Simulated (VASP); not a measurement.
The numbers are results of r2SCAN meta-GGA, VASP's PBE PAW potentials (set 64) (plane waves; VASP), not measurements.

VASP ran on this input.

**POSCAR**
```
H2Se
1
   -0.0000000000     2.4310788960     2.4310788960
    2.4310788960    -0.0000000000     2.4310788960
    2.4310788960     2.4310788960    -0.0000000000
Se H
1 2
Direct
  1.0000000000   1.0000000000   0.0000000000
  0.2500000000   0.2500000000   0.2500000000
  0.7500000000   0.7500000000   0.7500000000
```

**INCAR**
```
SYSTEM = H2Se
PREC = Accurate
ENCUT = 400
EDIFF = 1E-7
NELM = 100
ALGO = Normal
LREAL = .FALSE.
LASPH = .TRUE.
ISMEAR = -5
METAGGA = R2SCAN
LMIXTAU = .TRUE.
LMAXMIX = 4
LWAVE = .FALSE.
LCHARG = .FALSE.
LORBIT = 11
NEDOS = 601
ISIF = 2
```

File KPOINTS_OPT:
```
k-points along high-symmetry lines
10
Line-mode
Reciprocal
  0.000000   0.000000   0.000000 ! GAMMA
  0.500000   0.000000   0.500000 ! X

  0.500000   0.000000   0.500000 ! X
  0.625000   0.250000   0.625000 ! U

  0.375000   0.375000   0.750000 ! K
  0.000000   0.000000   0.000000 ! GAMMA

  0.000000   0.000000   0.000000 ! GAMMA
  0.500000   0.500000   0.500000 ! L

  0.500000   0.500000   0.500000 ! L
  0.500000   0.250000   0.750000 ! W

  0.500000   0.250000   0.750000 ! W
  0.500000   0.000000   0.500000 ! X
```

**KPOINTS**
```
K-points
0
gamma
 12 12 12
```

POTCAR, in this order: Se H (PBE.64 set). Program: vasp_std.

The cell is a hypothetical antifluorite arrangement with H on fixed, symmetric sites, not the molecular crystal that H2Se forms at ambient pressure.

Estimate the energy per atom (σ→0), band gap (over mesh and band path).

energy per atom (σ→0): -6.203 eV/atom
band gap (over mesh and band path): none (metal, semimetal or under 0.01 eV)

**OSZICAR**
```
...
DAV:  17    -0.186103327443E+02   -0.13527E-05   -0.53210E-06  1320   0.157E-02    0.249E-03
DAV:  18    -0.186103330311E+02   -0.28680E-06   -0.47057E-07  1256   0.559E-03    0.193E-03
DAV:  19    -0.186103325534E+02    0.47766E-06   -0.23529E-07  1168   0.397E-03    0.757E-04
DAV:  20    -0.186103330734E+02   -0.52000E-06   -0.12394E-07   624   0.246E-03    0.565E-04
DAV:  21    -0.186103321996E+02    0.87384E-06   -0.70745E-08   624   0.134E-03    0.243E-04
DAV:  22    -0.186103321660E+02    0.33533E-07   -0.67705E-09   624   0.541E-04
   1 F= -.18610332E+02 E0= -.18610332E+02  d E =0.000000E+00
       N       E                     dE             ncg
```

The structure comes from a measured H2Se entry (Fm-3m) of the Crystallography Open Database, whose conditions weren't checked. Its H sites, taken as fully ordered, form no H2Se molecules. The cell was relaxed first with this symmetry, which changed the volume by -47 %, so it no longer stands for the measured crystal. The missing gap belongs to this hypothetical structure; solid H2Se at ambient pressure is a molecular insulator.
